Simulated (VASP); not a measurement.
InN (wurtzite): the cohesive energy from VASP (plane waves, PAW) at several levels of theory. Atoms are spin-polarised in a large box without symmetry, with the spin fixed by Hund's rule, and may not be in the lowest state of each functional; no zero-point energy is added.

| level | cohesive energy (eV/atom) |
|---|---|
| LDA | 4.68 |
| PBE | 3.67 |
| PBEsol | 4.07 |
| SCAN | 3.65 |

The cell of the LDA run:

```
CELL_PARAMETERS angstrom
      1.75408    -3.03815     0.00000
      1.75408     3.03815     0.00000
      0.00000     0.00000     5.66809
ATOMIC_POSITIONS crystal
  In 0.66667 0.33333 0.50005
  In 0.33333 0.66667 0.00005
  N  0.66667 0.33333 0.87895
  N  0.33333 0.66667 0.37895
```

Only levels that ran to the end are used. Left out are those held back, those with too coarse a band path, GW runs whose mesh misses a band edge, hybrids' fits of cells that aren't cubic and levels without matching references; a question may draw on a part of the rest.
